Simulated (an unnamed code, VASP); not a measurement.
**F (F2) in two plane-wave programs**

One calculation is typed for both programs; each brings its own data sets and cutoff. How far apart do they land? The structure shown is the end of the VASP relaxation below.

Method: plane waves, with VASP 6.6.1 beside it; single point at PBEsol, in the unnamed code.

## 1. Set-up

The cell holds 2 atoms: 2 F. Its edges and angles: a = 11.000 Å, b = 11.500 Å, c = 14.000 Å, α = 90.0°, β = 90.0°, γ = 90.0°. Vacuum lies along a, b and c.

Coordinates:

```cif
data_structure
_symmetry_space_group_name_H-M 'P 1'
_symmetry_Int_Tables_number 1
_cell_length_a 11.0000
_cell_length_b 11.5000
_cell_length_c 14.0000
_cell_angle_alpha 90.000
_cell_angle_beta 90.000
_cell_angle_gamma 90.000
_cell_volume 1771.00
loop_
_atom_site_label
_atom_site_type_symbol
_atom_site_fract_x
_atom_site_fract_y
_atom_site_fract_z
_atom_site_occupancy
F1 F 0.50000 0.50000 0.44970 1
F2 F 0.50000 0.50000 0.55030 1
```

## 2. VASP: relaxation, PBEsol

This run makes the geometry at which the two programs are then compared.

Lines of VASP's logs that name or quote its potential files are left out.

Contents of INCAR:

```
SYSTEM = F
PREC = Normal
ENCUT = 400
EDIFF = 1E-05
NELM = 120
ISMEAR = 0
SIGMA = 0.01
LREAL = Auto
ALGO = Fast
GGA = PS
NBANDS = 13
LORBIT = 11
LWAVE = .FALSE.
LCHARG = .FALSE.
IBRION = 2
NSW = 20
ISIF = 2
EDIFFG = -0.03
POTIM = 0.4
MAXMIX = 40
ISYM = 0
```

Contents of POSCAR:

```
F
1.0
   11.0000000000      0.0000000000      0.0000000000
    0.0000000000     11.5000000000      0.0000000000
    0.0000000000      0.0000000000     14.0000000000
F
2
Direct
    0.5000000000      0.5000000000      0.4496428600
    0.5000000000      0.5000000000      0.5503571400
```

Contents of KPOINTS:

```
Automatic mesh
0
Gamma
1 1 1
0 0 0
```

Potentials, in the order of the species: F (PBE family, release 64).

Started as:

```bash
export OMP_NUM_THREADS=5
mpirun -np 1 vasp_gam
```

Numbers of over 12 decimals in the logs are rounded to 6 here.

What it wrote:

```text
[banner, memory and clock lines left out]
running    1 mpi-ranks, on    1 nodes
 distrk:  each k-point on    1 cores,    1 groups
 distr:  one band on    1 cores,    1 groups
 Offloading initialized ...    1 GPUs detected
 POSCAR found type information on POSCAR F
 POSCAR found :  1 types and       2 ions
|                                                                             |
|               ----> ADVICE to this user running VASP <----                  |
|                                                                             |
|     You have a (more or less) 'small supercell' and for smaller cells       |
|     it is recommended to use the reciprocal-space projection scheme!        |
|     The real-space optimization is not efficient for small cells and it     |
|     is also less accurate ...                                               |
|     Therefore, set LREAL=.FALSE. in the INCAR file.                         |
|                                                                             |

|                                                                             |
|               ----> ADVICE to this user running VASP <----                  |
|                                                                             |
|     You enforced a specific xc type in the INCAR file but a different       |
|     [... a line on the potential file left out ...]
|     I HOPE YOU KNOW WHAT YOU ARE DOING!                                     |
|                                                                             |

 LDA part: xc-table for (Slater+PW92), standard interpolation
 POSCAR, INCAR and KPOINTS ok, starting setup
 FFT: planning ... GRIDC
 FFT: planning ... GRID_SOFT
 FFT: planning ... GRID
 WAVECAR not read
 entering main loop
       N       E                     dE             d eps       ncg     rms          rms(c)
DAV:   1     0.180213757937E+03    0.18021E+03   -0.28939E+03    34   0.481E+02
DAV:   2     0.729088593239E+02   -0.10730E+03   -0.10522E+03    39   0.103E+02
DAV:   3    -0.188950089678E+00   -0.73098E+02   -0.72421E+02    52   0.989E+01
DAV:   4    -0.473166936307E+01   -0.45427E+01   -0.45421E+01    34   0.329E+01
DAV:   5    -0.474172864684E+01   -0.10059E-01   -0.10059E-01    44   0.162E+00    0.796E+00
RMM:   6    -0.398475278503E+01    0.75698E+00   -0.26497E-01    26   0.443E+00    0.443E+00
RMM:   7    -0.381730972671E+01    0.16744E+00   -0.35640E-01    26   0.539E+00    0.509E-01
RMM:   8    -0.381352806328E+01    0.37817E-02   -0.19879E-02    26   0.134E+00    0.731E-02
RMM:   9    -0.381405045640E+01   -0.52239E-03   -0.16860E-03    26   0.362E-01    0.438E-02
RMM:  10    -0.381446305720E+01   -0.41260E-03   -0.32556E-04    26   0.157E-01    0.168E-02
RMM:  11    -0.381460636231E+01   -0.14331E-03   -0.58997E-05    25   0.577E-02    0.101E-02
RMM:  12    -0.381492889459E+01   -0.32253E-03   -0.89988E-05    25   0.670E-02    0.166E-02
RMM:  13    -0.381492636736E+01    0.25272E-05   -0.88406E-06    19   0.218E-02
   1 F= -.38149264E+01 E0= -.38149264E+01  d E =-.381493E+01
 curvature:   0.00 expect dE= 0.000E+00 dE for cont linesearch  0.000E+00
 trial: gam= 0.00000 g(F)=  0.244E-03 g(S)=  0.000E+00 ort = 0.000E+00 (trialstep = 0.100E+01)
 search vector abs. value=  0.244E-03
 bond charge predicted
       N       E                     dE             d eps       ncg     rms          rms(c)
DAV:   1    -0.381491470077E+01    0.14194E-04   -0.73695E-02    36   0.238E+00    0.872E-02
RMM:   2    -0.381475195594E+01    0.16274E-03   -0.77877E-04    26   0.252E-01    0.617E-02
RMM:   3    -0.381488979170E+01   -0.13784E-03   -0.36296E-04    26   0.165E-01    0.173E-02
RMM:   4    -0.381500407588E+01   -0.11428E-03   -0.35334E-05    25   0.484E-02    0.148E-02
RMM:   5    -0.381502471404E+01   -0.20638E-04   -0.51434E-06    19   0.183E-02    0.818E-03
RMM:   6    -0.381503300172E+01   -0.82877E-05   -0.10106E-05    19   0.247E-02
   2 F= -.38150330E+01 E0= -.38150330E+01  d E =-.106634E-03
 trial-energy change:   -0.000107  1 .order    0.000118   -0.000244    0.000480
 step:   0.3370(harm=  0.3370)  dis= 0.00073  next Energy=    -3.814968 (dE=-0.411E-04)
 bond charge predicted
       N       E                     dE             d eps       ncg     rms          rms(c)
DAV:   1    -0.381516760815E+01   -0.14289E-03   -0.32397E-02    26   0.158E+00    0.566E-02
RMM:   2    -0.381513350250E+01    0.34106E-04   -0.36565E-04    26   0.177E-01    0.809E-03
RMM:   3    -0.381516004014E+01   -0.26538E-04   -0.22999E-05    21   0.448E-02    0.186E-03
RMM:   4    -0.381517160627E+01   -0.11566E-04   -0.22109E-06    19   0.127E-02    0.475E-04
RMM:   5    -0.381518379676E+01   -0.12190E-04   -0.24828E-07    14   0.528E-03    0.427E-04
RMM:   6    -0.381518875874E+01   -0.49620E-05   -0.85303E-07    17   0.643E-03
   3 F= -.38151888E+01 E0= -.38151888E+01  d E =-.262391E-03
 curvature:  -0.17 expect dE=-0.170E-06 dE for cont linesearch -0.170E-06
 trial: gam=-0.06010 g(F)=  0.101E-05 g(S)=  0.000E+00 ort = 0.157E-04 (trialstep = 0.867E+00)
 search vector abs. value=  0.425E-08
 reached required accuracy - stopping structural energy minimisation
```

Hardware: 1 × NVIDIA H100 80GB HBM3 (shared with other runs) with 1 MPI rank × 5 threads of AMD EPYC 7R13 (Zen 3), shared host.

OUTCAR, selected parts (step 2):

```text
ion  position               nearest neighbor table
   1  0.500  0.500  0.450-   2 1.41
   2  0.500  0.500  0.550-   1 1.41

 Found      1 irreducible k-points:

   k-points           NKPTS =      1   k-points in BZ     NKDIM =      1   number of bands    NBANDS=     13

   dimension x,y,z NGX =    54 NGY =   56 NGZ =   70
   dimension x,y,z NGXF=   108 NGYF=  112 NGZF=  140

   ENCUT  =  400.0 eV  29.40 Ry    5.42 a.u.  17.94 18.75 22.83*2*pi/ulx,y,z

   NELECT =      14.0000    total number of electrons

 k-points in reciprocal lattice and weights: Automatic mesh
   0.00000000  0.00000000  0.00000000       1.000

 average (electrostatic) potential at core
       1 -87.8398       2 -87.8398

 E-fermi :  -9.2552

 k-point     1 :       0.0000    0.0000    0.0000
  band No.  band energies     occupation
    ...
      3     -15.4812      2.00000
      4     -12.7874      2.00000
      5     -12.7858      2.00000
      6      -9.3269      2.00000
      7      -9.3253      2.00000
      8      -5.8619      0.00000
      9      -0.2381      0.00000
     10       0.5223      0.00000
     11       0.6194      0.00000
     12       0.9462      0.00000
    ...

  Total       -2.9015693     -2.8341193     -1.8171673     -0.0000000     -0.0000016      0.0000033
  in kB       -2.6249737     -2.5639536     -1.6439437     -0.0000000     -0.0000015      0.0000030
  external PRESSURE =      -2.2776237 kB  Pullay stress =       0.0000000 kB

  energy-cutoff  :      400.00
  volume of cell :     1771.00
      direct lattice vectors                 reciprocal lattice vectors
    11.000000000  0.000000000  0.000000000     0.090909091  0.000000000  0.000000000
     0.000000000 11.500000000  0.000000000     0.000000000  0.086956522  0.000000000
     0.000000000  0.000000000 14.000000000     0.000000000  0.000000000  0.071428571

 POSITION                                       TOTAL-FORCE (eV/Angst)
 -----------------------------------------------------------------------------------
      5.50000      5.75000      6.29573        -0.000003      0.000002      0.003612
      5.50000      5.75000      7.70427         0.000003     -0.000002     -0.003612
 -----------------------------------------------------------------------------------
    total drift:                               -0.000000      0.000001     -0.000013

  FREE ENERGIE OF THE ION-ELECTRON SYSTEM (eV)
  ---------------------------------------------------
  free  energy   TOTEN  =        -3.8151887587 eV

  energy  without entropy=       -3.8151887587  energy(sigma->0) =       -3.81518876

 reached required accuracy - stopping structural energy minimisation

 total charge
# of ion       s       p       d       tot
------------------------------------------
    1        1.799   4.135   0.000   5.934
    2        1.799   4.135   0.000   5.934
--------------------------------------------------
tot          3.597   8.271   0.000  11.868
```

The PAW data sets were made with PBE, which is usual practice but a small mismatch for other functionals.

## 3. The unnamed code: single point, PBEsol

The unnamed code runs on its default PAW (the set named soft_2) files.

The same cell, functional, mesh and smearing now go to the unnamed code, which takes its cutoff from its data sets.

Contents of input.yaml:

```yaml
crystal:
  lattice:
    - [11.0, 0.0, 0.0]
    - [0.0, 11.5, 0.0]
    - [0.0, 0.0, 14.0]
  atoms:
    - { symbol: F, position: [0.49999991, 0.50000004, 0.44969511] }
    - { symbol: F, position: [0.50000009, 0.49999996, 0.55030489] }
hamiltonian:
  xc: pbesol
  pseudopotentials: { kind: paw }
kpoints:
  mp_grid: { grid: [1, 1, 1] }
scf:
  occupations: { method: gaussian, width: 0.01 }
  n_extra_bands: 4
output:
  forces: true
  eigenvalues: true
```

Started as:

```bash
dft run input.yaml --threads 8 --pin off --max-ram 36864MiB --backend cpu --events-out ev --progress --plain --runs-dir out
```

What it wrote:

```text
Warning: the atoms were moved onto the symmetric positions of the space group found under crystal.symmetry.tolerance 1.0e-5 (fractional; no operation is sought that the atoms, as they stand in a round, miss by more than twice it, and no atom is moved by as much as it), and the run uses the moved positions. Before a round's move an operation carried an atom to 2.18e-6 Å from where it should land, the largest such dist [...]
scf.n_extra_bands = 4 over 7 filled bands (N_el = 14.0): the run solves 11 bands
Engine: dft, aarch64-unknown-linux-gnu
Pseudopotentials: kind: paw
Pseudopotential: F, paw, valence charge 7, recommended cutoff 420 eV (normal), F.paw
Functional definition: PBEsol
  exchange = pbesol_x
  correlation = pbesol_c
Crystal: 2 atoms, lattice volume = 1771.000 Å³
Basis set: ecut = 420 eV, 34701 PW (Γ), exchange–correlation on 150×160×192 points (8 copies of the dense FFT grid, shifted against one another)
Bands: 11, of which v1, the nominal top of the filled ones, is band 7 counted from 1 (6 counted from 0)
Symmetry: 8 space group operations
Space group: Pmmm (ITA 47), of the structure as read, at distance tolerance 1.2e-4 Å
k-points: 1
Non-local potential: F, projectors of the file, l = 0: 2, l = 1: 2, l = 2: 1
PAW form: soft (Blöchl's): semilocal exchange-correlation on the pseudo side does not see the compensation charge
PAW frozen core: F, regenerated for the run's functional, and the local potential with it (the file was generated under x = pbe(κ = 0.804, μ = 0.219515), c = pbe(β = 0.066725))
PAW one-centre angular grid: F, 110 points (default); XC on 64 Gauss nodes
Initial density: superposition of atomic densities (neutral atoms: chi_scale 0, normalization atom), corrected by the library's trained network
Initial wavefunctions: pseudopotential atomic-orbital guess
Functional: x = pbesol(κ = 0.804, μ = 0.123457), c = pbesol(β = 0.046)
SCF iter   1: F=—  HF=-1595.286482 eV  |F-HF|=—  |Δ(HF+E_count)|=         —  Δρ=1.02e-3  dr2=7.27e-3  ethr=1.77e-3  ⟨swp⟩=5.0  Hψ=70  notcnv=0
preconditioner: auto → Resta (q_TF=auto, 1.218 Å⁻¹)  ε∞=1.1  [insulator: Δε(μ)=3.594 eV  Ē_g=10.576 eV  σ=0.010 eV  W_gap=1.00  n_scr=52 (ndim 8)  ℏωp=2.8 eV  f_vac=0.958  D(μ)=0.00/eV (n_scr^D=0)  ε∞_Penn≈1.1  vacuum switching on, ρ_ref=8.1e-3 e/Å³]
SCF iter   2: F=—  HF=-1595.284396 eV  |F-HF|=—  |Δ(HF+E_count)|=   2.09e-3  Δρ=1.48e-4  dr2=1.33e-4  ethr=5.19e-5  ⟨swp⟩=3.0  Hψ=40  notcnv=0
SCF iter   3: F=—  HF=-1595.284652 eV  |F-HF|=—  |Δ(HF+E_count)|=   2.56e-4  Δρ=8.35e-5  dr2=2.68e-5  ethr=9.52e-7  ⟨swp⟩=5.0  Hψ=25  notcnv=0
SCF iter   4: F=—  HF=-1595.284793 eV  |F-HF|=—  |Δ(HF+E_count)|=   1.41e-4  Δρ=7.83e-6  dr2=3.20e-7  ethr=1.91e-7  ⟨swp⟩=5.0  Hψ=27  notcnv=0
iter 5 did not close the SCF: its close was put off for the readings that it lacked (scf_convergence_deferred on its scf_iter line)
SCF iter   5: F=-1595.284799 eV  HF=-1595.284798 eV  |F-HF|=2.68e-7  |Δ(HF+E_count)|=   5.80e-6  Δρ=1.49e-6  dr2=6.82e-9  ethr=2.29e-9  ⟨swp⟩=2.0  Hψ=20  notcnv=0
SCF iter   6: F=-1595.284799 eV  HF=-1595.284799 eV  |F-HF|=4.26e-10  |Δ(HF+E_count)|=   2.68e-7  Δρ=1.20e-7  dr2=8.55e-11  ethr=4.87e-11  ⟨swp⟩=6.0  Hψ=54  notcnv=0
SCF 1 converged in 6 iterations: F = -1595.284799 eV  dr2 = 8.55e-11
  greatest PAW one-centre occupation: 0.938 electrons in one spin orbital (limit 2), on the F atom at site 1 (counted from 0), in its partial waves of l = 0
SCF converged after 6 iterations
Free energy (F): -1595.284799 eV
Harris-Foulkes:  -1595.284799 eV  (|F-HF|=4.26e-10)
Internal energy: -1595.284799 eV  (E = F + TS)
E sigma→0 (E₀):  -1595.284799 eV
Fermi energy:    -7.467264 eV
--- Per-component energies (eV) ---
  E_band       = -241.310381
  E_kinetic    = 403.096376
  E_local      = -3102.416790  (includes V_loc(G=0)·N_el)
  E_nonlocal   = 147.503488
  E_hartree    = 1318.194248
  E_xc         = -153.564421
  E_vxc        = -197.775122  (∫ρ·V_xc dr)
  E_paw        = -384.504902  (= ΣΔE_a)
  E_vpaw       = -128.111217  (= ΣTr[D̂ρ^β])
  E_aug_tail   = 0.004004  (compensation charges beyond the density's cutoff)
  E_ewald      = 176.318312
  E_core_change = 0.084885  (= ΣΔE_core)
  E_smearing   = -0.000000  (= −TS)
  E_closure    = -0.000000  (closes the sum)
  Σ components = -1595.284799   (vs F -1595.284799, Δ=0.00e0)
--- Forces (eV/Å), atoms counted from 1 ---
  atom   1  F      0.00000000     0.00000000     0.38026817
  atom   2  F      0.00000000     0.00000000    -0.38026817
  max |Σ_I F_I| component: 0.00e0 eV/Å
--- Band table (eV) ---
  k-point 0: bands = [... 3 lower, -12.7262, -12.7261, -9.2651, -9.2649, -5.6696, -0.1837, 0.6059, 0.6545]
```

Wall time 0.9 s (8 threads of Arm Neoverse V1, shared host); peak memory 0.84 GiB.

The column dr2 measures how far the density is from self-consistency, as an energy; F and HF (Harris–Foulkes) agree once it is small.

## 4. Side by side

Known differences besides the potentials themselves: the cutoff is 420 eV in the unnamed code and 400 eV in VASP (PREC = Normal, projectors in real space); the unnamed code makes its cores anew for this functional, VASP keeps those of its PBE data sets; VASP leaves aspherical gradient terms in its spheres out (LASPH is not set), the unnamed code keeps them. Total energies have different zeros and are not compared.

Compared:

| quantity | unnamed code | VASP | difference |
| --- | --- | --- | --- |
| gap on the k mesh (eV) | 3.595 | 3.463 | +0.132 |

At this near-relaxed geometry the largest component of a force difference is 377 meV/Å.

## 5. What the set-up changes

Further runs change the set-up of one program: the unnamed code's method, potentials or start, or VASP's data sets, cutoff or form of LDA. The table gives the unnamed code less VASP for each quantity, since a change that brings one quantity closer may part another.

| run | r.m.s. force difference (meV/Å) | gap on the k mesh (eV) |
| --- | --- | --- |
| as above | 217 | 0.13 |
| cores kept as stored | 211 | 0.13 |
| unnamed code's larger PAW set (cutoff 1300 eV) | 244 | 0.15 |
| norm-conserving potentials (cutoff 1143 eV) | 211 | -0.071 |

Wall times of the further runs, in the table's order: the unnamed code 1.1 s, the unnamed code 4.1 s and the unnamed code 4.1 s, on 8 threads of Arm Neoverse V1, shared host.

## 6. What came out

| Quantity | Value |
| --- | --- |
| r.m.s. force difference (single point, PBEsol) | 217 meV/Å |
| difference in gap on the k mesh (single point, PBEsol) | 0.13 eV |

**Reading.** The r.m.s. force difference is 217 meV/Å (single point, PBEsol), beyond the 12 meV/Å picked in this series as the mark of a large difference. By the marks of this series, far apart in the single point, PBEsol pair: the r.m.s. force difference, 217 meV/Å and the difference in gap on the k mesh, 0.13 eV. Single point, PBEsol, norm-conserving potentials (cutoff 1143 eV): the difference in gap on the k mesh goes from 0.13 to -0.071 eV. Such differences can come from data sets, numerical settings and the points named under the comparisons, not from the functional's error against experiment.

[Lines on the potential files, build, host, timing and source positions are cut from VASP's logs without a mark.]

[Logs are printed without paths, hosts, clocks, repeated set-up lines and the standing remarks that a program may print on its own settings, such as how far it seeks lower states.]

[Hosts, paths, dates, database ids (printed as entryN), source tags and the programs' standing remarks are cut or masked in the printed files.]
